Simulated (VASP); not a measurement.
Level of theory: PBEsol GGA with spin-orbit coupling, VASP's PBE PAW potentials (set 64) (plane waves; VASP 6.6.1).

A VASP calculation is set up with these files.

File KPOINTS:
```
Automatic mesh
0
Gamma
9 9 9
0 0 0
```

File POSCAR:
```
YN
1
    0.0000000000     2.4400000000     2.4400000000
    2.4400000000     0.0000000000     2.4400000000
    2.4400000000     2.4400000000     0.0000000000
Y N
1 1
Direct
  0.0000000000   0.0000000000   0.0000000000
  0.5000000000   0.5000000000   0.5000000000
```

INCAR:
```
ISMEAR  =  -1
MAGMOM  =  6*0.0
LORBIT  =  11
SIGMA  =  0.01
LMAXMIX  =  4   # l cut-off of mixed one-centre charges
LNONCOLLINEAR  =  .TRUE.
EDIFF  =  1E-6
LSORBIT  =  .TRUE.
PREC  =  Accurate
LWAVE  =  .FALSE.
NELM  =  100   # most electronic steps
ENCUT  =  400
LASPH  =  .TRUE.
GGA_COMPAT  =  .FALSE.
LREAL  =  .FALSE.   # projection in real space or not
LCHARG  =  .FALSE.
GGA  =  PS   # PBEsol
ALGO  =  Normal   # blocked Davidson
ISIF  =  2   # forces and stress, cell fixed
SYSTEM  =  YN
```

POTCAR, in this order: Y_sv N (PBE.64 set). Program: vasp_ncl.

What VASP printed:

**OSZICAR**
```
       N       E                     dE             d eps       ncg     rms          rms(c)
DAV:   1     0.635535659070E+02    0.63554E+02   -0.71372E+03  1680   0.110E+03
DAV:   2    -0.179248456843E+02   -0.81478E+02   -0.76197E+02  2224   0.267E+02
DAV:   3    -0.223884280848E+02   -0.44636E+01   -0.44300E+01  2728   0.519E+01
DAV:   4    -0.225283990635E+02   -0.13997E+00   -0.13990E+00  2048   0.749E+00
DAV:   5    -0.225307727103E+02   -0.23736E-02   -0.23734E-02  2272   0.897E-01    0.333E+01
DAV:   6    -0.193463475105E+02    0.31844E+01   -0.15636E+01  2008   0.289E+01    0.340E+01
DAV:   7    -0.192113550622E+02    0.13499E+00   -0.15112E+00  2080   0.888E+00    0.240E+01
DAV:   8    -0.191883261866E+02    0.23029E-01   -0.30945E-01  2152   0.472E+00    0.612E+00
DAV:   9    -0.191783304473E+02    0.99957E-02   -0.46608E-02  2224   0.149E+00    0.127E+00
DAV:  10    -0.191779948182E+02    0.33563E-03   -0.13865E-03  2096   0.334E-01    0.538E-01
DAV:  11    -0.191779918302E+02    0.29880E-05   -0.93748E-04  2056   0.311E-01    0.173E-01
DAV:  12    -0.191779952781E+02   -0.34479E-05   -0.11647E-04  1992   0.108E-01    0.762E-02
DAV:  13    -0.191779940401E+02    0.12379E-05   -0.92882E-06  2560   0.301E-02    0.997E-03
DAV:  14    -0.191779939561E+02    0.84059E-07   -0.53748E-07  1424   0.707E-03
   1 F= -.19177994E+02 E0= -.19177993E+02  d E =-.127883E-05  mag=     0.0000    -0.0000    -0.0000
```

OUTCAR:
```
------------------------ aborting loop because EDIFF is reached ----------------------------------------
  FORCE on cell =-STRESS in cart. coord.  units (eV):
  Direction    XX          YY          ZZ          XY          YZ          ZX
  --------------------------------------------------------------------------------------
  Total       -0.8939873     -0.8939873     -0.8939873     -0.0000000     -0.0000000      0.0000000
  in kB      -49.2994921    -49.2994921    -49.2994921     -0.0000000     -0.0000000      0.0000000
  external PRESSURE =     -49.2994921 kB  Pullay stress =       0.0000000 kB
  volume of cell :       29.05
      direct lattice vectors                 reciprocal lattice vectors
     0.000000000  2.440000000  2.440000000    -0.204918033  0.204918033  0.204918033
     2.440000000  0.000000000  2.440000000     0.204918033 -0.204918033  0.204918033
     2.440000000  2.440000000  0.000000000     0.204918033  0.204918033 -0.204918033
 POSITION                                       TOTAL-FORCE (eV/Angst)
 -----------------------------------------------------------------------------------
      0.00000      0.00000      0.00000         0.000000      0.000000      0.000000
      2.44000      2.44000      2.44000         0.000000      0.000000      0.000000
 -----------------------------------------------------------------------------------
    total drift:                               -0.000000     -0.000000     -0.000000
  FREE ENERGIE OF THE ION-ELECTRON SYSTEM (eV)
  ---------------------------------------------------
  free  energy   TOTEN  =       -19.1779939561 eV

  energy  without entropy=      -19.1779926772  energy(sigma->0) =      -19.17799332

 total charge

# of ion       s       p       d       f       tot
--------------------------------------------------
    1        2.197   6.557   1.084   0.095   9.933
    2        1.252   2.353   0.000   0.000   3.605
--------------------------------------------------
tot          3.449   8.910   1.084   0.095  13.537

 magnetization (x)

# of ion       s       p       d       f       tot
--------------------------------------------------
    1       -0.000   0.000   0.000   0.000   0.000
    2       -0.000  -0.000   0.000   0.000  -0.000
--------------------------------------------------
tot         -0.000   0.000   0.000   0.000  -0.000

 magnetization (y)

# of ion       s       p       d       f       tot
--------------------------------------------------
    1       -0.000   0.000  -0.000   0.000  -0.000
    2        0.000   0.000   0.000   0.000   0.000
--------------------------------------------------
tot         -0.000   0.000  -0.000   0.000  -0.000

 magnetization (z)

# of ion       s       p       d       f       tot
--------------------------------------------------
    1       -0.000   0.000   0.000   0.000  -0.000
    2       -0.000   0.000   0.000   0.000   0.000
--------------------------------------------------
tot         -0.000   0.000   0.000   0.000  -0.000

 Ion:    1  E_soc:     -0.0943065

 Ion:    2  E_soc:     -0.0001564
```
(Selected blocks of OUTCAR.)

At this cut-off the stress carries a Pulay error, which pulls relaxed volumes low.

The structure is a typed YN crystal (Fm-3m). The cell was not relaxed at this level. The run is one of a series of settings (GGA_COMPAT = .FALSE., LNONCOLLINEAR = .TRUE., LSORBIT = .TRUE., MAGMOM = 0.0 0.0 0.0 0.0 0.0 0.0, program vasp_ncl against the base run), some of them coarse on purpose.
